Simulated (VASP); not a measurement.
All values below come from PBEsol GGA, VASP's PBE PAW potentials (set 64) (plane waves; VASP).

The input files of a VASP run:

**POSCAR**
```
Gd
1.0
  1.7814864344  -3.0856248137   0.0000000000
  1.7814864344   3.0856248137   0.0000000000
  0.0000000000   0.0000000000   5.6268843662
Gd
2
direct
  0.3333330000   0.6666670000   0.2500000000
  0.6666670000   0.3333330000   0.7500000000
```

KPOINTS:
```
k-points along high-symmetry lines
10
Line-mode
Reciprocal
  0.000000   0.000000   0.000000 ! GAMMA
  0.000000   0.500000   0.000000 ! M

  0.000000   0.500000   0.000000 ! M
 -0.333333   0.666667   0.000000 ! K

 -0.333333   0.666667   0.000000 ! K
  0.000000   0.000000   0.000000 ! GAMMA

  0.000000   0.000000   0.000000 ! GAMMA
  0.000000   0.000000   0.500000 ! A

  0.000000   0.000000   0.500000 ! A
  0.000000   0.500000   0.500000 ! L

  0.000000   0.500000   0.500000 ! L
 -0.333333   0.666667   0.500000 ! H

 -0.333333   0.666667   0.500000 ! H
  0.000000   0.000000   0.500000 ! A

  0.000000   0.500000   0.500000 ! L
  0.000000   0.500000   0.000000 ! M

 -0.333333   0.666667   0.500000 ! H
 -0.333333   0.666667   0.000000 ! K
```

INCAR:
```
SYSTEM = Gd
PREC = Accurate
ENCUT = 520
EDIFF = 1E-7
NELM = 100
ALGO = Normal
LREAL = .FALSE.
LASPH = .TRUE.
ISMEAR = 0
SIGMA = 0.05
GGA = PS
LMAXMIX = 6
LWAVE = .FALSE.
LCHARG = .FALSE.
LORBIT = 11
ICHARG = 11
```

POTCAR, in this order: Gd_3 (PBE.64 set). Program: vasp_std. Read from the step before: CHGCAR.

Output

File OSZICAR:
```
       N       E                     dE             d eps       ncg     rms          rms(c)
DAV:   1     0.392221741848E+02    0.39222E+02   -0.90026E+03  2340   0.123E+03
DAV:   2    -0.849964053551E+01   -0.47722E+02   -0.46406E+02  2555   0.239E+02
DAV:   3    -0.103782834854E+02   -0.18786E+01   -0.17333E+01  3126   0.280E+01
DAV:   4    -0.104157133710E+02   -0.37430E-01   -0.37119E-01  2841   0.389E+00
DAV:   5    -0.104167100405E+02   -0.99667E-03   -0.99637E-03  3332   0.486E-01
DAV:   6    -0.104167306771E+02   -0.20637E-04   -0.20636E-04  3085   0.551E-02
DAV:   7    -0.104167311973E+02   -0.52024E-06   -0.52029E-06  3246   0.706E-03
DAV:   8    -0.104167312212E+02   -0.23905E-07   -0.23910E-07  2294   0.102E-03
   1 F= -.10416731E+02 E0= -.10415040E+02  d E =-.338158E-02
```

OUTCAR:
```
 val. band max:        3.4467294005   @ k =  -0.1111   0.5556   0.5000

 cond. band min:       3.4542403346   @ k =   0.0000   0.3333   0.5000



 k-point     1 :       0.0000    0.0000    0.0000
  band No.  band energies     occupation
      1     -18.8107      2.00000
      2     -18.0161      2.00000
      3     -18.0161      2.00000
      4     -17.8735      2.00000
      5     -17.8735      2.00000
      6     -17.8253      2.00000
      7      -1.4130      2.00000
      8       1.2138      2.00000
      9       5.1350      0.00000
     10       5.1350      0.00000
     11       5.1679      0.00000
     12       5.4330      0.00000
     13       5.8660      0.00000

 k-point     2 :       0.0000    0.0556    0.0000
  band No.  band energies     occupation
      1     -18.8016      2.00000
      2     -18.0360      2.00000
      3     -18.0228      2.00000
      4     -17.8948      2.00000
      5     -17.8760      2.00000
      6     -17.8295      2.00000
      7      -1.3318      2.00000
      8       1.2921      2.00000
      9       4.8971      0.00000
     10       5.0343      0.00000
     11       5.2115      0.00000
     12       5.6175      0.00000
     13       5.7771      0.00000

 k-point     3 :       0.0000    0.1111    0.0000
  band No.  band energies     occupation
      1     -18.7749      2.00000
      2     -18.0934      2.00000
      3     -18.0416      2.00000
      4     -17.9549      2.00000
      5     -17.8834      2.00000
      6     -17.8420      2.00000
      7      -1.0951      2.00000
      8       1.5147      2.00000
      9       4.5104      0.00000
     10       4.6731      0.00000
     11       5.4393      0.00000
     12       5.5250      0.00000
     13       5.9092      0.00000

 k-point     4 :       0.0000    0.1667    0.0000
  band No.  band energies     occupation
      1     -18.7323      2.00000
      2     -18.1812      2.00000
      3     -18.0696      2.00000
      4     -18.0443      2.00000
...
```

The 4f electrons are frozen in the core of the lanthanide potential, so the 4f levels and their magnetism are missing. The run is also not spin-polarised, whereas real Gd is ferromagnetic at low temperature. Gd is a metal: the "val. band max" and "cond. band min" lines only give the highest filled and lowest empty levels among the sampled k-points, not the edges of a gap. The density is held fixed in this step, so its total energy and stress have no physical meaning.

The crystal is elemental Gd in the hcp structure. It was relaxed first, which changed the volume by -6 %.
